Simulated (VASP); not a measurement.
Entries from a set of simulations; values are calculated unless marked as measured.

```xyz
4
Lattice="4.259 0.000 0.000 0.000 3.706 0.000 0.000 0.000 20.440" Properties=species:S:1:pos:R:3 subject="Puckered GeS monolayer in VASP" method="PBE with D3(BJ); plane waves and PAW (Ge, S) (and 1 further level or step)" program="VASP 6.6.1" settings_of_one_run="PAW datasets (Ge, S), PAW release PBE 64, 8×8×1 k-mesh, ENCUT 400 eV, ISMEAR -1, SIGMA 0.05 eV" notes="Values taken over the cell’s volume include its vacuum. Semilocal band edges put the ionisation potential too low and the gap too small." ionisation_potential_of_the_clean_slab="4.83 eV" polarisability_per_area_of_the_slab_or_monolayer="0.388 Å"
Ge    0.238    0.000    8.944
Ge    2.368    1.853   11.496
S     1.892    1.853    9.130
S     4.021    0.000   11.310
```

Measured cost of this study's runs, whether or not they are used above (VASP, PBE+D3(BJ), GeS, 4 atoms, k-mesh 8×8×1), all on 2 MPI ranks of Intel Xeon Platinum 8559C (Emerald Rapids), shared host:

| run | cutoff | runs | wall time |
| --- | --- | --- | --- |
| cell relaxation | 400 eV | 1 | 76 s |
| SCF and DOS | 340 eV | 1 | 24 s |
| SCF | 340 eV | 2 | 17 to 21 s each |

[Lines on the potential files, build, host, timing and source positions are cut from VASP's logs without a mark.]

[Logs are printed without paths, hosts, clocks, repeated set-up lines and the standing remarks that a program may print on its own settings, such as how far it seeks lower states.]

[Hosts, paths, dates, database ids (printed as entryN), source tags and the programs' standing remarks are cut or masked in the printed files.]

[Runs that stopped without an error message from VASP are left out.]

[In band tables of VASP the shares of atoms and orbitals are scaled to a sum of 1 inside the atoms' spheres.]
